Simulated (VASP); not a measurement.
Level of theory: PBEsol GGA, VASP's PBE PAW potentials (set 64) (plane waves; VASP).

VASP ran on this input.

File POSCAR:
```
P
1
    1.6603021148    -5.1290283364    -0.0000000000
    1.6603021148     5.1290283364     0.0000000000
    0.0000000000    -0.0000000000     4.1861540960
P
4
Direct
  0.1055694583   0.8944305417   0.9273762003
  0.3944305417   0.6055694583   0.4273762003
  0.6055694583   0.3944305417   0.5726237997
  0.8944305417   0.1055694583   0.0726237997
```

**INCAR**
```
# general
SYSTEM  =  P
PREC    =  Accurate
ENCUT   =  400
LREAL   =  .FALSE.   # projection in real space or not
LASPH   =  .TRUE.

# electronic loop
EDIFF   =  1E-6   # SCF stop (eV)
NELM    =  100   # most electronic steps
ALGO    =  Normal

# smearing
ISMEAR  =  1   # Methfessel-Paxton
SIGMA   =  0.1

# functional
GGA     =  PS

# ions
IBRION  =  2   # conjugate gradients
NSW     =  60   # most ionic steps
ISIF    =  3   # ions, shape and volume
EDIFFG  =  -0.02

# output
LWAVE   =  .FALSE.
LCHARG  =  .FALSE.
```

**KPOINTS**
```
kpoints
0
G
9 9 7
0 0 0
```

POTCAR, in this order: P (PBE.64 set). Program: vasp_std.

Output

**OUTCAR**
```
 ion  position               nearest neighbor table
   1  0.106  0.894  0.927-   3 2.23   3 2.23   4 2.25
   2  0.394  0.606  0.427-   4 2.23   4 2.23   3 2.25
   3  0.606  0.394  0.573-   1 2.23   1 2.23   2 2.25
   4  0.894  0.106  0.073-   2 2.23   2 2.23   1 2.25
  LATTYP: Found a base centered orthorhombic cell.
 ALAT       =     3.3206042296
 B/A-ratio  =     3.0892138790
 C/A-ratio  =     1.2606603517
 Subroutine PRICEL returns:
 Original cell was already a primitive cell.
 Subroutine GETGRP returns: Found  8 space group operations
The static configuration has the point symmetry C_2h.
 The point group associated with its full space group is D_2h.
The dynamic configuration has the point symmetry C_2h.
 Subroutine INISYM returns: Found  8 space group operations
 Subroutine IBZKPT returns following result:
 Found    100 irreducible k-points:

 Following reciprocal coordinates:
            Coordinates               Weight
  0.000000  0.000000  0.000000      1.000000
  0.111111  0.000000  0.000000      4.000000
  0.222222  0.000000  0.000000      4.000000
  0.333333  0.000000  0.000000      4.000000
...
```

OSZICAR:
```
       N       E                     dE             d eps       ncg     rms          rms(c)
DAV:   1     0.507659315702E+02    0.50766E+02   -0.73131E+03  2800   0.987E+02
DAV:   2    -0.198999126156E+02   -0.70666E+02   -0.68848E+02  3698   0.162E+02
DAV:   3    -0.231869703680E+02   -0.32871E+01   -0.32694E+01  3774   0.374E+01
DAV:   4    -0.232246248372E+02   -0.37654E-01   -0.37625E-01  3518   0.477E+00
DAV:   5    -0.232253746859E+02   -0.74985E-03   -0.74967E-03  3868   0.577E-01    0.101E+01
DAV:   6    -0.231030603200E+02    0.12231E+00   -0.65539E-02  3436   0.161E+00    0.589E+00
DAV:   7    -0.230496155575E+02    0.53445E-01   -0.10729E-01  3652   0.207E+00    0.263E-01
DAV:   8    -0.230491353955E+02    0.48016E-03   -0.10761E-02  3358   0.739E-01    0.170E-01
DAV:   9    -0.230491530651E+02   -0.17670E-04   -0.44785E-04  3854   0.150E-01    0.728E-02
DAV:  10    -0.230491390171E+02    0.14048E-04   -0.84373E-05  3520   0.560E-02    0.275E-02
DAV:  11    -0.230491404089E+02   -0.13918E-05   -0.81809E-06  3550   0.227E-02    0.116E-02
DAV:  12    -0.230491405393E+02   -0.13046E-06   -0.42048E-07  2084   0.471E-03
   1 F= -.23049141E+02 E0= -.23049001E+02  d E =-.230491E+02
```

File OUTCAR:
```
------------------------ aborting loop because EDIFF is reached ----------------------------------------
  FORCE on cell =-STRESS in cart. coord.  units (eV):
  Direction    XX          YY          ZZ          XY          YZ          ZX
  --------------------------------------------------------------------------------------
  Total       -0.0458134      0.0161813      0.0565502      0.0000000      0.0000000      0.0000000
  in kB       -1.0295211      0.3636263      1.2707999      0.0000000      0.0000000      0.0000000
  external PRESSURE =       0.2016350 kB  Pullay stress =       0.0000000 kB
  volume of cell :       71.30
      direct lattice vectors                 reciprocal lattice vectors
     1.660302115 -5.129028336  0.000000000     0.301150011 -0.097484351  0.000000000
     1.660302115  5.129028336  0.000000000     0.301150011  0.097484351  0.000000000
     0.000000000  0.000000000  4.186154096     0.000000000  0.000000000  0.238882749
 POSITION                                       TOTAL-FORCE (eV/Angst)
 -----------------------------------------------------------------------------------
      1.66030      4.04609      3.88214         0.000000      0.010161     -0.001474
      1.66030      1.08294      1.78906         0.000000     -0.010161     -0.001474
      1.66030     -1.08294      2.39709         0.000000      0.010161      0.001474
      1.66030     -4.04609      0.30401         0.000000     -0.010161      0.001474
 -----------------------------------------------------------------------------------
    total drift:                                0.000000     -0.000000      0.000000
  FREE ENERGIE OF THE ION-ELECTRON SYSTEM (eV)
  ---------------------------------------------------
  free  energy   TOTEN  =       -23.0491405393 eV

  energy  without entropy=      -23.0487207046  energy(sigma->0) =      -23.04900059

 reached required accuracy - stopping structural energy minimisation
```
(Selected blocks of OUTCAR.)

Without a dispersion term in the relaxation, distances and binding between the weakly bound layers, chains or molecules are unreliable, and so is what depends on them.

The compound is P in the black structure. It was relaxed first, which changed the volume by -6 %. The start is the result of an earlier pass.
